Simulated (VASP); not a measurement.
These are r2SCAN+rVV10, VASP's PBE PAW potentials (set 64) (plane waves; VASP) values and carry that method's errors.

VASP input:

INCAR:
```
ALGO = Normal
BPARAM = 11.95
CPARAM = 0.0093
EDIFF = 1E-6
EDIFFG = -0.01
ENCUT = 400
IBRION = 2
ISIF = 3
ISMEAR = 1
LASPH = .TRUE.
LCHARG = .FALSE.
LMAXMIX = 4
LMIXTAU = .TRUE.
LREAL = .FALSE.
LUSE_VDW = .TRUE.
LWAVE = .FALSE.
METAGGA = R2SCAN
NELM = 100
NSW = 60
PREC = Accurate
SIGMA = 0.1
SYSTEM = SrMg
```

File POSCAR:
```
SrMg
1
    3.9000000000     0.0000000000     0.0000000000
    0.0000000000     3.9000000000     0.0000000000
    0.0000000000     0.0000000000     3.9000000000
Mg Sr
1 1
Direct
  0.0000000000   0.0000000000   0.0000000000
  0.5000000000   0.5000000000   0.5000000000
```

KPOINTS:
```
Automatic mesh
0
Gamma
9 9 9
0 0 0
```

POTCAR, in this order: Mg Sr_sv (PBE.64 set). Program: vasp_std.

Output of the run:

**OSZICAR**
```
       N       E                     dE             d eps       ncg     rms          rms(c)
DAV:   1     0.243976061190E+02    0.24398E+02   -0.53613E+03   708   0.849E+02
DAV:   2    -0.187391199519E+02   -0.43137E+02   -0.42475E+02   802   0.176E+02
DAV:   3    -0.224970408053E+02   -0.37579E+01   -0.37310E+01  1280   0.413E+01
DAV:   4    -0.226286131223E+02   -0.13157E+00   -0.13151E+00   878   0.680E+00
DAV:   5    -0.226332678221E+02   -0.46547E-02   -0.46534E-02  1076   0.101E+00    0.156E+01
DAV:   6    -0.186106338950E+02    0.40226E+01   -0.32829E+00   858   0.961E+00    0.105E+01
DAV:   7    -0.189288696255E+02   -0.31824E+00   -0.11057E+00   814   0.885E+00    0.140E+00
DAV:   8    -0.191485783634E+02   -0.21971E+00   -0.12174E+00   780   0.625E+00    0.305E+00
DAV:   9    -0.187184212232E+02    0.43016E+00   -0.63861E-01   752   0.487E+00    0.491E-01
DAV:  10    -0.187295838512E+02   -0.11163E-01   -0.53461E-02   830   0.267E+00    0.660E-01
DAV:  11    -0.187180797689E+02    0.11504E-01   -0.56392E-03   818   0.901E-01    0.697E-01
DAV:  12    -0.187367701003E+02   -0.18690E-01   -0.11158E-02   804   0.970E-01    0.177E-01
DAV:  13    -0.187383316458E+02   -0.15615E-02   -0.76722E-04   958   0.297E-01    0.210E-01
DAV:  14    -0.187382427991E+02    0.88847E-04   -0.16886E-04   760   0.155E-01    0.167E-01
DAV:  15    -0.187386458130E+02   -0.40301E-03   -0.40438E-05   920   0.594E-02    0.172E-01
DAV:  16    -0.187396048906E+02   -0.95908E-03   -0.86834E-04   866   0.221E-01    0.367E-02
DAV:  17    -0.187396498734E+02   -0.44983E-04   -0.12297E-04   860   0.107E-01    0.485E-02
DAV:  18    -0.187396595929E+02   -0.97195E-05   -0.10581E-05   760   0.382E-02    0.497E-02
DAV:  19    -0.187396593000E+02    0.29289E-06   -0.11699E-05   732   0.402E-02    0.186E-02
DAV:  20    -0.187396621122E+02   -0.28122E-05   -0.64870E-06   788   0.284E-02    0.185E-02
DAV:  21    -0.187396616409E+02    0.47135E-06   -0.40933E-06   774   0.204E-02
   1 F= -.18739662E+02 E0= -.18738876E+02  d E =-.187397E+02
       N       E                     dE             d eps       ncg     rms          rms(c)
DAV:   1    -0.200572491792E+02   -0.13176E+01   -0.38817E+01   710   0.548E+01    0.144E+01
DAV:   2    -0.193556762595E+02    0.70157E+00   -0.48868E+00  1014   0.169E+01    0.556E+00
DAV:   3    -0.190078344245E+02    0.34784E+00   -0.66895E-01  1028   0.555E+00    0.446E+00
DAV:   4    -0.189320287482E+02    0.75806E-01   -0.32465E-01   948   0.502E+00    0.422E+00
DAV:   5    -0.186975151247E+02    0.23451E+00   -0.49211E-01   776   0.682E+00    0.173E+00
DAV:   6    -0.189456379887E+02   -0.24812E+00   -0.60656E-01   834   0.661E+00    0.672E-01
DAV:   7    -0.189563949395E+02   -0.10757E-01   -0.34549E-02   968   0.170E+00    0.440E-01
DAV:   8    -0.189516330489E+02    0.47619E-02   -0.85208E-03   736   0.116E+00    0.296E-01
DAV:   9    -0.189603762496E+02   -0.87432E-02   -0.71618E-03   700   0.106E+00    0.139E-01
DAV:  10    -0.189604527602E+02   -0.76511E-04   -0.34279E-04   876   0.201E-01    0.621E-02
DAV:  11    -0.189605894184E+02   -0.13666E-03   -0.49743E-04   746   0.252E-01    0.901E-02
DAV:  12    -0.189605692453E+02    0.20173E-04   -0.13231E-04   760   0.113E-01    0.194E-02
DAV:  13    -0.189605780815E+02   -0.88362E-05   -0.80648E-06   778   0.311E-02    0.122E-02
DAV:  14    -0.189605783890E+02   -0.30750E-06   -0.14760E-06   648   0.124E-02
   2 F= -.18960578E+02 E0= -.18960916E+02  d E =-.220917E+00
       N       E                     dE             d eps       ncg     rms          rms(c)
DAV:   1    -0.190907603074E+02   -0.13018E+00   -0.40724E+00   708   0.176E+01    0.270E+00
DAV:   2    -0.190064673160E+02    0.84293E-01   -0.44359E-01   964   0.560E+00    0.149E+00
DAV:   3    -0.189678100350E+02    0.38657E-01   -0.89019E-02   974   0.224E+00    0.862E-01
DAV:   4    -0.189641807669E+02    0.36293E-02   -0.43714E-02   832   0.198E+00    0.811E-01
DAV:   5    -0.189659611755E+02   -0.17804E-02   -0.29103E-02   956   0.162E+00    0.229E-01
DAV:   6    -0.189687397993E+02   -0.27786E-02   -0.11559E-02   806   0.104E+00    0.110E-01
DAV:   7    -0.189696116019E+02   -0.87180E-03   -0.30506E-03   796   0.598E-01    0.595E-02
DAV:   8    -0.189696806934E+02   -0.69092E-04   -0.10233E-03   708   0.380E-01    0.489E-02
DAV:   9    -0.189696904642E+02   -0.97707E-05   -0.33414E-04   712   0.231E-01    0.146E-02
DAV:  10    -0.189697213692E+02   -0.30905E-04   -0.33122E-05   768   0.592E-02    0.492E-03
DAV:  11    -0.189697217170E+02   -0.34785E-06   -0.86638E-06   776   0.318E-02
   3 F= -.18969722E+02 E0= -.18969690E+02  d E =-.230060E+00
       N       E                     dE             d eps       ncg     rms          rms(c)
DAV:   1    -0.189722027388E+02   -0.24814E-02   -0.71926E-02   706   0.233E+00    0.305E-01
DAV:   2    -0.189706239857E+02    0.15788E-02   -0.71896E-03   900   0.756E-01    0.180E-01
DAV:   3    -0.189697816257E+02    0.84236E-03   -0.25564E-03   930   0.396E-01    0.769E-02
DAV:   4    -0.189699148788E+02   -0.13325E-03   -0.92522E-04   738   0.316E-01    0.749E-02
DAV:   5    -0.189700276431E+02   -0.11276E-03   -0.23611E-04   888   0.143E-01    0.188E-02
DAV:   6    -0.189700327752E+02   -0.51321E-05   -0.95902E-05  1024   0.796E-02    0.115E-02
DAV:   7    -0.189700551089E+02   -0.22334E-04   -0.31304E-05   732   0.586E-02    0.481E-03
DAV:   8    -0.189700557940E+02   -0.68510E-06   -0.15612E-05   706   0.502E-02    0.520E-03
DAV:   9    -0.189700563646E+02   -0.57063E-06   -0.74210E-06   706   0.348E-02
   4 F= -.18970056E+02 E0= -.18970101E+02  d E =-.230395E+00
```

OUTCAR:
```
------------------------ aborting loop because EDIFF is reached ----------------------------------------
  FORCE on cell =-STRESS in cart. coord.  units (eV):
  Direction    XX          YY          ZZ          XY          YZ          ZX
  --------------------------------------------------------------------------------------
  Total       -0.0180884     -0.0180884     -0.0180884     -0.0000000      0.0000000      0.0000000
  in kB       -0.3967645     -0.3967645     -0.3967645     -0.0000000      0.0000000      0.0000000
  external PRESSURE =      -0.3967645 kB  Pullay stress =       0.0000000 kB
  volume of cell :       73.04
      direct lattice vectors                 reciprocal lattice vectors
     4.180160803  0.000000000  0.000000000     0.239225247 -0.000000000  0.000000000
     0.000000000  4.180160803  0.000000000     0.000000000  0.239225247  0.000000000
     0.000000000  0.000000000  4.180160803    -0.000000000  0.000000000  0.239225247
 POSITION                                       TOTAL-FORCE (eV/Angst)
 -----------------------------------------------------------------------------------
      0.00000      0.00000      0.00000        -0.000000      0.000000      0.000000
      2.09008      2.09008      2.09008         0.000000      0.000000      0.000000
 -----------------------------------------------------------------------------------
    total drift:                                0.000000      0.000000      0.000000
  FREE ENERGIE OF THE ION-ELECTRON SYSTEM (eV)
  ---------------------------------------------------
  free  energy   TOTEN  =       -18.9700563646 eV

  energy  without entropy=      -18.9701890183  energy(sigma->0) =      -18.97010058

 reached required accuracy - stopping structural energy minimisation
```
(Selected blocks of OUTCAR.)

CONTCAR:
```
SrMg
   1.00000000000000
     4.1801608031818507    0.0000000000000000    0.0000000000000000
     0.0000000000000000    4.1801608031818507    0.0000000000000000
     0.0000000000000000    0.0000000000000000    4.1801608031818507
  Mg              Sr
     1     1
Direct
     0.0000000000000000    0.0000000000000000    0.0000000000000000
     0.5000000000000000    0.5000000000000000    0.5000000000000000
```

Energy and stress use the plane-wave basis of the starting cell.

The structure comes from a measured SrMg entry (Pm-3m) of the Crystallography Open Database, whose conditions weren't checked. This run relaxes it. The edge grows from 3.90 to 4.18 Å, far more than such a functional usually misses by, so the entry's cell or composition is doubtful and the difference shouldn't be read as the method's error. Symmetry was kept, so distortions that lower it aren't found.
